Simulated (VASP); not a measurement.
Here is the system:

```yaml
crystal:
  lattice:
    - [2.82469, 0.00000, 0.00000]
    - [0.00000, 2.82469, 0.00000]
    - [0.00000, 0.00000, 2.82469]
  atoms:
    - { symbol: Cr, position: [0.00000, 0.00000, 0.00000] }
    - { symbol: Cr, position: [0.50000, 0.50000, 0.50000] }
```

Calculation: optB86b-vdW, VASP's PBE PAW potentials (set 64) (plane waves; VASP 6.6.1). Numerical set-up: 520 eV cut-off, 14×14×14 Γ-centred mesh, tetrahedra with Blöchl corrections, potentials Cr_pv.

Tabulate the total density of states (states/eV per cell) against energy (eV; zero at the valence-band maximum or, without a gap, the Fermi level).

(E (eV), DOS (states/eV)): (-9.96, 0.00); (-9.77, 0.00); (-9.58, 0.00); (-9.49, 0.00); (-9.30, 0.00); (-9.11, 0.00); (-8.92, 0.00); (-8.82, 0.00); (-8.63, 0.00); (-8.44, 0.00); (-8.25, 0.00); (-8.06, 0.00); (-7.97, 0.00); (-7.78, 0.02); (-7.59, 0.06); (-7.40, 0.09); (-7.21, 0.10); (-7.11, 0.11); (-6.92, 0.13); (-6.73, 0.15); (-6.54, 0.16); (-6.45, 0.17); (-6.26, 0.19); (-6.07, 0.21); (-5.88, 0.24); (-5.69, 0.26); (-5.59, 0.28); (-5.40, 0.31); (-5.21, 0.36); (-5.02, 0.41); (-4.83, 0.49); (-4.74, 0.54); (-4.55, 0.78); (-4.36, 1.71); (-4.17, 1.95); (-4.07, 2.01); (-3.88, 2.29); (-3.69, 2.70); (-3.50, 3.50); (-3.31, 2.31); (-3.22, 2.13); (-3.03, 1.49); (-2.84, 1.05); (-2.65, 1.78); (-2.46, 5.69); (-2.36, 4.94); (-2.17, 3.05); (-1.98, 3.01); (-1.79, 3.16); (-1.70, 3.11); (-1.51, 3.93); (-1.32, 4.54); (-1.13, 3.35); (-0.94, 1.92); (-0.84, 1.35); (-0.65, 1.15); (-0.46, 1.06); (-0.27, 1.20); (-0.08, 1.26); (0.01, 1.23); (0.20, 1.36); (0.39, 2.74); (0.58, 3.17); (0.68, 3.40); (0.87, 4.36); (1.06, 4.73); (1.25, 4.63); (1.44, 5.16); (1.53, 7.88)Only 16 bands were computed, so the table stops here, and some states may already be missing near its upper end.
Within 2 eV below the Fermi level the largest weight inside VASP's projection spheres is Cr d.

The solid is bcc Cr in its two-atom cubic cell. It was relaxed first, which changed the volume by -6 %. The run is not spin-polarised, so the antiferromagnetic order of real chromium is left out.
